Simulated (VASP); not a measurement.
VASP runs on CuInS2 (atoms displaced from the space group 122 structure) share one base input (PBE GGA, plane waves, VASP's PBE PAW potentials (set 64)) and change the settings named in each case.

INCAR:
```
! general
SYSTEM  = CuInS2
PREC    = Accurate
ENCUT   = 300
LREAL   = F   ! projection in real space or not
LASPH   = T   ! aspherical one-centre terms

! electronic loop
EDIFF   = 1E-6   ! SCF stop (eV)
NELM    = 100
ALGO    = Normal   ! blocked Davidson
LMAXMIX = 4   ! l cut-off of mixed one-centre charges

! smearing
ISMEAR  = 0   ! Gaussian
SIGMA   = 0.02   ! width (eV)

! functional
GGA     = PE   ! PBE

! ions
ISIF    = 2

! output
LWAVE   = F
LCHARG  = F
```

File POSCAR:
```
CuInS2
1
   -2.7600000000     2.7600000000     5.5650000000
    2.7600000000    -2.7600000000     5.5650000000
    2.7600000000     2.7600000000    -5.5650000000
In Cu S
2 2 4
Direct
  0.4980880000   0.5016170000  -0.0015970000
  0.2514800000   0.7488260000   0.5004740000
  0.0031080000   0.0039570000   0.0038410000
  0.7497800000   0.2417450000   0.4955460000
  0.8817420000   0.8975950000   0.5290190000
  0.1022630000   0.6293500000   0.9852630000
  0.3694780000   0.3542700000   0.4720370000
  0.6440620000   0.1226400000   0.0154160000
```

### KPOINTS
```
Regular mesh
0
gamma
  3 3 4
0.5 0.5 0.5
```

POTCAR, in this order: In_d Cu S (PBE.64 set). Program: vasp_std.

| change | E(σ→0) (eV/atom) | pressure (GPa) | largest force (eV/Å) |
|---|---|---|---|
| base run | -4.1085 | 2.02 | 0.717 |
| GGA_COMPAT = .FALSE., LNONCOLLINEAR = .TRUE., LSORBIT = .TRUE., MAGMOM = 0.0 0.0 0.0 0.0 0.0 0.0 0.0 0.0 0.0 0.0 0.0 0.0 0.0 0.0 0.0 0.0 0.0 0.0 0.0 0.0 0.0 0.0 0.0 0.0, program vasp_ncl | -4.1186 | 2.15 | 0.714 |
| GGA removed, GGA_COMPAT = .FALSE., LNONCOLLINEAR = .TRUE., LSORBIT = .TRUE., MAGMOM = 0.0 0.0 0.0 0.0 0.0 0.0 0.0 0.0 0.0 0.0 0.0 0.0 0.0 0.0 0.0 0.0 0.0 0.0 0.0 0.0 0.0 0.0 0.0 0.0, POTCAR In_d Cu S (LDA.64 set), program vasp_ncl | -4.8290 | -3.78 | 0.729 |
| KPOINTS 1×1×1 Γ-centred mesh shifted by (0.5, 0.5, 0.5) | -3.9866 | 3.99 | 0.544 |
| KPOINTS 1×1×2 Γ-centred mesh shifted by (0.5, 0.5, 0.5) | -4.1066 | 1.79 | 0.840 |
| KPOINTS 2×2×2 Γ-centred mesh shifted by (0.5, 0.5, 0.5) | -4.1073 | 2.24 | 0.705 |
| KPOINTS 2×2×3 Γ-centred mesh shifted by (0.5, 0.5, 0.5) | -4.1083 | 2.12 | 0.710 |
| KPOINTS 3×3×3 Γ-centred mesh shifted by (0.5, 0.5, 0.5) | -4.1088 | 1.98 | 0.718 |
| KPOINTS 4×4×5 Γ-centred mesh shifted by (0.5, 0.5, 0.5) | -4.1081 | 2.07 | 0.717 |
| KPOINTS 5×5×6 Γ-centred mesh shifted by (0.5, 0.5, 0.5) | -4.1080 | 2.02 | 0.717 |
| KPOINTS 6×6×7 Γ-centred mesh shifted by (0.5, 0.5, 0.5) | -4.1080 | 2.02 | 0.717 |
 Energies of different potentials or functionals have different zeros.  Unless said otherwise, spin-orbit coupling is left out, though it shifts the bands of the heavy elements here. At 300 eV the pressure can carry a Pulay error.

Left out are runs that ran out of time, are held back, or changed the cell or the kind of run, fixed moments of cells without a moment, rows past the twelfth, gaps on odd meshes, pressures of charged cells and columns that move by less than the noise.

The structure is a typed CuInS2 crystal. The cell was not relaxed at this level, its atoms were moved at random.
